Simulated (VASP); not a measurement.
Method: PBE GGA, VASP's PBE PAW potentials (set 64) (plane waves; VASP).

A VASP calculation is set up with these files.

### INCAR
```
# general
SYSTEM  =  C32Si31
PREC    =  Normal
ENCUT   =  400   # plane-wave cut-off (eV)
LREAL   =  Auto   # projection in real space or not
LASPH   =  .True.
ISYM    =  0
NELECT  =  250.0

# electronic loop
EDIFF   =  1E-5   # SCF stop (eV)
NELM    =  100   # most electronic steps
NELMIN  =  4
ALGO    =  Fast

# smearing
ISMEAR  =  0   # Gaussian
SIGMA   =  0.05   # width (eV)

# functional
GGA     =  PE   # PBE

# ions
IBRION  =  2
NSW     =  60
ISIF    =  2   # forces and stress, cell fixed
EDIFFG  =  -0.03

# output
LWAVE   =  .True.
LCHARG  =  .False.
```

POSCAR:
```
C32Si31
1
    8.7583314357     0.0000000000     0.0000000000
    0.0000000000     8.7583314357    -0.0000000000
   -0.0000000000    -0.0000000000     8.7583314357
Si C
31 32
Direct
  0.5000000000   0.0000000000   0.0000000000
  0.7500000000   0.2500000000   0.0000000000
  0.7500000000   0.0000000000   0.2500000000
  0.0000000000   0.0000000000   0.0000000000
  0.2500000000   0.2500000000   0.0000000000
  0.5000000000   0.5000000000   0.0000000000
  0.7500000000   0.7500000000   0.0000000000
  0.2500000000   0.0000000000   0.2500000000
  0.4972140000   0.2450620000   0.2548990000
  0.7487510000   0.4986100000   0.2517380000
  0.5000000000   0.0000000000   0.5000000000
  0.7530920000   0.2478430000   0.5054840000
  0.7500000000   0.0000000000   0.7500000000
  0.0000000000   0.5000000000   0.0000000000
  0.2500000000   0.7500000000   0.0000000000
  0.0000000000   0.2500000000   0.2500000000
  0.2464360000   0.5025720000   0.2513470000
  0.5009670000   0.7511950000   0.2477850000
  0.0000000000   0.0000000000   0.5000000000
  0.2545540000   0.2490840000   0.5005970000
  0.7472710000   0.7453040000   0.5019940000
  0.2500000000   0.0000000000   0.7500000000
  0.4975690000   0.2508450000   0.7516880000
  0.7485470000   0.4992160000   0.7487720000
  0.0000000000   0.7500000000   0.2500000000
  0.0000000000   0.5000000000   0.5000000000
  0.2498400000   0.7453320000   0.4997760000
  0.0000000000   0.2500000000   0.7500000000
  0.2466570000   0.4957410000   0.7510680000
  0.5000840000   0.7450840000   0.7446970000
  0.0000000000   0.7500000000   0.7500000000
  0.6250000000   0.1250000000   0.1250000000
  0.8750000000   0.3750000000   0.1250000000
  0.8750000000   0.1250000000   0.3750000000
  0.1250000000   0.1250000000   0.1250000000
  0.3750000000   0.3750000000   0.1250000000
  0.6250000000   0.6250000000   0.1250000000
  0.8750000000   0.8750000000   0.1250000000
  0.3750000000   0.1250000000   0.3750000000
  0.6255350000   0.3803590000   0.3795560000
  0.8750000000   0.6250000000   0.3750000000
  0.6250000000   0.1250000000   0.6250000000
  0.8750000000   0.3750000000   0.6250000000
  0.8750000000   0.1250000000   0.8750000000
  0.1250000000   0.6250000000   0.1250000000
  0.3750000000   0.8750000000   0.1250000000
  0.1250000000   0.3750000000   0.3750000000
  0.3762130000   0.6271890000   0.3754630000
  0.6250000000   0.8750000000   0.3750000000
  0.1250000000   0.1250000000   0.6250000000
  0.3763920000   0.3803710000   0.6268990000
  0.6243910000   0.6218400000   0.6294230000
  0.8750000000   0.8750000000   0.6250000000
  0.3750000000   0.1250000000   0.8750000000
  0.6250000000   0.3750000000   0.8750000000
  0.8750000000   0.6250000000   0.8750000000
  0.1250000000   0.8750000000   0.3750000000
  0.1250000000   0.6250000000   0.6250000000
  0.3750000000   0.8750000000   0.6250000000
  0.1250000000   0.3750000000   0.8750000000
  0.3750000000   0.6250000000   0.8750000000
  0.6250000000   0.8750000000   0.8750000000
  0.1250000000   0.8750000000   0.8750000000
```

File KPOINTS:
```
kpoints
0
gamma
 1 1 1
0 0 0
```

POTCAR, in this order: Si C (PBE.64 set). Program: vasp_gam.

The resulting files:

OSZICAR:
```
...
   2 F= -.48143765E+03 E0= -.48143765E+03  d E =-.777817E+00
       N       E                     dE             d eps       ncg     rms          rms(c)
DAV:   1    -0.481590280167E+03   -0.15264E+00   -0.10227E+01   328   0.829E+00    0.100E+00
RMM:   2    -0.481601036009E+03   -0.10756E-01   -0.28692E-01   316   0.132E+00    0.508E-01
RMM:   3    -0.481600090856E+03    0.94515E-03   -0.48752E-02   319   0.528E-01    0.346E-01
RMM:   4    -0.481598984230E+03    0.11066E-02   -0.11567E-02   318   0.236E-01    0.186E-01
RMM:   5    -0.481598987573E+03   -0.33433E-05   -0.32005E-03   317   0.132E-01    0.726E-02
RMM:   6    -0.481599040696E+03   -0.53123E-04   -0.74884E-04   343   0.637E-02    0.275E-02
RMM:   7    -0.481599047472E+03   -0.67758E-05   -0.15300E-04   318   0.284E-02    0.980E-03
RMM:   8    -0.481599048390E+03   -0.91830E-06   -0.26701E-05   210   0.126E-02
   3 F= -.48159905E+03 E0= -.48159905E+03  d E =-.939220E+00
       N       E                     dE             d eps       ncg     rms          rms(c)
DAV:   1    -0.481889842831E+03   -0.29080E+00   -0.41415E+01   336   0.156E+01    0.168E+00
RMM:   2    -0.481899356551E+03   -0.95137E-02   -0.54319E-01   316   0.172E+00    0.811E-01
RMM:   3    -0.481897285215E+03    0.20713E-02   -0.95494E-02   318   0.681E-01    0.403E-01
RMM:   4    -0.481898428742E+03   -0.11435E-02   -0.21451E-02   321   0.307E-01    0.192E-01
RMM:   5    -0.481898659179E+03   -0.23044E-03   -0.39789E-03   337   0.138E-01    0.930E-02
RMM:   6    -0.481898726727E+03   -0.67549E-04   -0.95648E-04   322   0.659E-02    0.312E-02
RMM:   7    -0.481898738497E+03   -0.11770E-04   -0.19610E-04   332   0.302E-02    0.175E-02
RMM:   8    -0.481898739413E+03   -0.91648E-06   -0.50338E-05   267   0.154E-02
   4 F= -.48189874E+03 E0= -.48189874E+03  d E =-.299691E+00
       N       E                     dE             d eps       ncg     rms          rms(c)
DAV:   1    -0.481932053261E+03   -0.33315E-01   -0.95580E+00   352   0.750E+00    0.818E-01
RMM:   2    -0.481933560287E+03   -0.15070E-02   -0.11887E-01   316   0.810E-01    0.396E-01
RMM:   3    -0.481933153499E+03    0.40679E-03   -0.23005E-02   319   0.331E-01    0.190E-01
RMM:   4    -0.481933500329E+03   -0.34683E-03   -0.47801E-03   329   0.146E-01    0.104E-01
RMM:   5    -0.481933545937E+03   -0.45609E-04   -0.86087E-04   332   0.649E-02    0.510E-02
RMM:   6    -0.481933562012E+03   -0.16074E-04   -0.18905E-04   319   0.311E-02    0.155E-02
RMM:   7    -0.481933563756E+03   -0.17441E-05   -0.37507E-05   228   0.145E-02
   5 F= -.48193356E+03 E0= -.48193356E+03  d E =-.334515E+00
       N       E                     dE             d eps       ncg     rms          rms(c)
DAV:   1    -0.482099503833E+03   -0.16594E+00   -0.45782E+01   316   0.164E+01    0.181E+00
RMM:   2    -0.482117386635E+03   -0.17883E-01   -0.64002E-01   316   0.193E+00    0.893E-01
RMM:   3    -0.482113354202E+03    0.40324E-02   -0.98295E-02   317   0.750E-01    0.442E-01
RMM:   4    -0.482114514622E+03   -0.11604E-02   -0.29266E-02   322   0.358E-01    0.168E-01
RMM:   5    -0.482114882444E+03   -0.36782E-03   -0.50825E-03   337   0.154E-01    0.101E-01
RMM:   6    -0.482114984275E+03   -0.10183E-03   -0.11757E-03   326   0.709E-02    0.331E-02
RMM:   7    -0.482115004739E+03   -0.20465E-04   -0.24644E-04   337   0.337E-02    0.165E-02
RMM:   8    -0.482115006154E+03   -0.14146E-05   -0.48845E-05   245   0.161E-02
   6 F= -.48211501E+03 E0= -.48211501E+03  d E =-.181442E+00
       N       E                     dE             d eps       ncg     rms          rms(c)
DAV:   1    -0.482117298464E+03   -0.22937E-02   -0.78146E-01   384   0.214E+00    0.243E-01
RMM:   2    -0.482117543465E+03   -0.24500E-03   -0.10317E-02   316   0.248E-01    0.118E-01
RMM:   3    -0.482117488500E+03    0.54965E-04   -0.17411E-03   316   0.988E-02    0.584E-02
RMM:   4    -0.482117516188E+03   -0.27688E-04   -0.46346E-04   325   0.449E-02    0.295E-02
RMM:   5    -0.482117522394E+03   -0.62063E-05   -0.76539E-05   277   0.196E-02
   7 F= -.48211752E+03 E0= -.48211752E+03  d E =-.183959E+00
       N       E                     dE             d eps       ncg     rms          rms(c)
DAV:   1    -0.482174053416E+03   -0.56537E-01   -0.11344E+01   316   0.863E+00    0.917E-01
RMM:   2    -0.482177559937E+03   -0.35065E-02   -0.16574E-01   316   0.103E+00    0.434E-01
RMM:   3    -0.482176842832E+03    0.71710E-03   -0.29657E-02   317   0.414E-01    0.222E-01
RMM:   4    -0.482177140859E+03   -0.29803E-03   -0.79660E-03   324   0.191E-01    0.100E-01
RMM:   5    -0.482177228725E+03   -0.87866E-04   -0.14499E-03   336   0.843E-02    0.544E-02
RMM:   6    -0.482177249326E+03   -0.20601E-04   -0.31045E-04   329   0.404E-02    0.160E-02
RMM:   7    -0.482177254922E+03   -0.55952E-05   -0.60450E-05   258   0.183E-02
   8 F= -.48217725E+03 E0= -.48217725E+03  d E =-.597325E-01
       N       E                     dE             d eps       ncg     rms          rms(c)
DAV:   1    -0.482177730223E+03   -0.48090E-03   -0.11439E-01   376   0.864E-01    0.941E-02
RMM:   2    -0.482177776591E+03   -0.46367E-04   -0.17250E-03   316   0.106E-01    0.444E-02
RMM:   3    -0.482177773601E+03    0.29899E-05   -0.31747E-04   319   0.425E-02    0.238E-02
RMM:   4    -0.482177776366E+03   -0.27649E-05   -0.75813E-05   301   0.193E-02
   9 F= -.48217778E+03 E0= -.48217778E+03  d E =-.602540E-01
       N       E                     dE             d eps       ncg     rms          rms(c)
DAV:   1    -0.482193028997E+03   -0.15255E-01   -0.36773E+00   316   0.501E+00    0.525E-01
RMM:   2    -0.482195905445E+03   -0.28764E-02   -0.71386E-02   316   0.682E-01    0.267E-01
RMM:   3    -0.482195230994E+03    0.67445E-03   -0.12278E-02   317   0.267E-01    0.122E-01
RMM:   4    -0.482195397439E+03   -0.16645E-03   -0.34636E-03   325   0.124E-01    0.592E-02
RMM:   5    -0.482195439208E+03   -0.41769E-04   -0.60549E-04   340   0.529E-02    0.395E-02
RMM:   6    -0.482195445455E+03   -0.62467E-05   -0.12573E-04   316   0.256E-02    0.105E-02
RMM:   7    -0.482195446128E+03   -0.67294E-06   -0.23709E-05   203   0.117E-02
  10 F= -.48219545E+03 E0= -.48219545E+03  d E =-.176698E-01
       N       E                     dE             d eps       ncg     rms          rms(c)
DAV:   1    -0.482195563940E+03   -0.11849E-03   -0.23431E-02   376   0.400E-01    0.426E-02
RMM:   2    -0.482195578650E+03   -0.14710E-04   -0.44627E-04   316   0.539E-02    0.212E-02
RMM:   3    -0.482195572842E+03    0.58083E-05   -0.76510E-05   311   0.210E-02    0.948E-03
RMM:   4    -0.482195573482E+03   -0.64051E-06   -0.20165E-05   203   0.968E-03
  11 F= -.48219557E+03 E0= -.48219557E+03  d E =-.177971E-01
       N       E                     dE             d eps       ncg     rms          rms(c)
DAV:   1    -0.482198204043E+03   -0.26312E-02   -0.69926E-01   324   0.222E+00    0.231E-01
RMM:   2    -0.482198074417E+03    0.12963E-03   -0.10913E-02   317   0.262E-01    0.100E-01
RMM:   3    -0.482197890676E+03    0.18374E-03   -0.21337E-03   317   0.107E-01    0.477E-02
RMM:   4    -0.482197910423E+03   -0.19747E-04   -0.59788E-04   321   0.507E-02    0.243E-02
RMM:   5    -0.482197913980E+03   -0.35564E-05   -0.86202E-05   304   0.226E-02
  12 F= -.48219791E+03 E0= -.48219791E+03  d E =-.234050E-02
       N       E                     dE             d eps       ncg     rms          rms(c)
DAV:   1    -0.482198272100E+03   -0.36168E-03   -0.48461E-02   344   0.586E-01    0.591E-02
RMM:   2    -0.482198264623E+03    0.74766E-05   -0.71039E-04   317   0.673E-02    0.258E-02
RMM:   3    -0.482198250357E+03    0.14266E-04   -0.13274E-04   316   0.270E-02    0.121E-02
RMM:   4    -0.482198250850E+03   -0.49255E-06   -0.36033E-05   231   0.126E-02
  13 F= -.48219825E+03 E0= -.48219825E+03  d E =-.267737E-02
```

OUTCAR:
```
------------------------ aborting loop because EDIFF is reached ----------------------------------------
  FORCE on cell =-STRESS in cart. coord.  units (eV):
  Direction    XX          YY          ZZ          XY          YZ          ZX
  --------------------------------------------------------------------------------------
  Total      -21.7342818    -21.7209399    -21.7299719     -0.0687481     -0.0517414     -0.0021219
  in kB      -51.8312579    -51.7994405    -51.8209798     -0.1639485     -0.1233913     -0.0050602
  external PRESSURE =     -51.8172260 kB  Pullay stress =       0.0000000 kB
  volume of cell :      671.84
      direct lattice vectors                 reciprocal lattice vectors
     8.758331436  0.000000000  0.000000000     0.114176999  0.000000000  0.000000000
     0.000000000  8.758331436  0.000000000     0.000000000  0.114176999  0.000000000
     0.000000000  0.000000000  8.758331436     0.000000000  0.000000000  0.114176999
  FREE ENERGIE OF THE ION-ELECTRON SYSTEM (eV)
  ---------------------------------------------------
  free  energy   TOTEN  =      -482.1982508499 eV

  energy  without entropy=     -482.1982508499  energy(sigma->0) =     -482.19825085

 reached required accuracy - stopping structural energy minimisation
```
(Selected blocks of OUTCAR.)

**CONTCAR**
```
C32Si31
   1.00000000000000
     8.7583314357000006    0.0000000000000000    0.0000000000000000
     0.0000000000000000    8.7583314357000006    0.0000000000000000
     0.0000000000000000    0.0000000000000000    8.7583314357000006
  Si              C
    31    32
Direct
     0.4999064608064652    0.9997714300513888    0.0003445599089682
     0.7503761344128972    0.2493044374082911    0.0003787672984231
     0.7503176296079485    0.9996937354476783    0.2499528986092923
     0.9999036192500605    0.9997559829174850    0.0004852294458144
     0.2494561461338150    0.2493059919974874    0.0003702301661855
     0.4999622189525411    0.4997394618769341    0.0003510642369269
     0.7502989021860388    0.7502011981429961    0.0003848768444779
     0.2494119306655646    0.9999496859317144    0.2498608686194226
     0.4956545743399970    0.2486377844614141    0.2494038806974941
     0.7509592615994191    0.5040699475479827    0.2493945538637284
     0.4999393574351115    0.9997185555061896    0.5003334674498183
     0.7509301675051023    0.2487511509818283    0.5046133067338547
     0.7503601623327921    0.9997930444234067    0.7507829713031544
     0.9998436152281389    0.4996994462806434    0.0002570102790637
     0.2494254615555232    0.7502882765210753    0.0002223787799031
     0.9999612835870789    0.2493113004903304    0.2499522906374157
     0.2487716395849474    0.4956131343933866    0.2491798899532194
     0.5040499230696446    0.7510099370389304    0.2491733229672374
     0.9998677942761889    0.9998540322728917    0.5003003636337620
     0.2489124460088193    0.2487207452614747    0.4960709129081190
     0.7508221374306508    0.7507248395458781    0.4960153819477868
     0.2495946446548971    0.9997137465335496    0.7507391503224556
     0.5042069842229731    0.2487122699540175    0.7513614294260913
     0.7509952193326567    0.4954942781277716    0.7513081679531848
     0.9998165430631543    0.7502537555038326    0.2499476575667392
     0.9999195378403678    0.4997432616557538    0.5003967758889633
     0.2487143486773315    0.7509548083155938    0.5044208732625820
     0.9998655490373668    0.2492423203484324    0.7508949568366549
     0.2490098631777937    0.5039277943483057    0.7513916038632024
     0.4957622828830732    0.7506125716446959    0.7513243468614804
     0.9999799611870538    0.7501457946567367    0.7507411309340848
     0.6264800038011219    0.1239561324465965    0.1245826637541737
     0.8756574161314568    0.3732141331501065    0.1246472828558662
     0.8756033939043059    0.1240298044282126    0.3738364052764757
     0.1247992536346598    0.1247565301923346    0.1252764931088836
     0.3745143719047664    0.3743473022872176    0.1245949782904047
     0.6252323684755527    0.6252433747464704    0.1246307865220572
     0.8749468864277101    0.8748348507309799    0.1253481384705371
     0.3745391951337670    0.1239422967140666    0.3749784415398911
     0.6415010648691175    0.3582900908354191    0.3587735706987090
     0.8757268739853281    0.6251970117773226    0.3750295966161359
     0.6253151688409089    0.1240142063601497    0.6257195239777784
     0.8756982787043797    0.3742895451750294    0.6257751961574781
     0.8749941901962531    0.1246108617168198    0.8756096332676916
     0.1239744058734296    0.6264386266361588    0.1244055542690006
     0.3732228022529449    0.8756808286297665    0.1244760976875773
     0.1241802847178685    0.3743956236960865    0.3749458298085185
     0.3579834020405723    0.6417571784392726    0.3583912540195602
     0.6252568283755451    0.8755408294558235    0.3749318857251390
     0.1241340280446111    0.1239912983980404    0.6269573231541276
     0.3582927705475862    0.3580287420659529    0.6420395398081669
     0.6415418782964213    0.6412271619238580    0.6418857249005625
     0.8756600298934624    0.8754849385566766    0.6268120643324853
     0.3734445933064851    0.1239796922621118    0.8761566252922796
     0.6254115204786431    0.3743484154059413    0.8760679282567063
     0.8756144419009888    0.6262866125223235    0.8760731218176888
     0.1239757633458276    0.8757801824919689    0.3736787929352992
     0.1242714612202600    0.6250979535591394    0.6257179740975598
     0.3746252953404669    0.8754205445660637    0.6256846944476899
     0.1241504306072333    0.3731870144758025    0.8761173920300820
     0.3745767811444381    0.6251007595565872    0.8761327086945639
     0.6263911268881946    0.8754994112816533    0.8761274248871582
     0.1248008896702885    0.8749603259279429    0.8754270341002665
```

At this cut-off the stress carries a Pulay error, which pulls relaxed volumes low. The cell is charged, with a uniform compensating background. The supercell is sampled at Γ alone, which is coarse: total energies, pressure and levels can be off, energies of defects by several tenths of an eV.

The cell is a supercell with a defect, built from SiC (zinc blende): vac_Si, charge +2. The run is not spin-polarised, so no state with unpaired spins was tried.
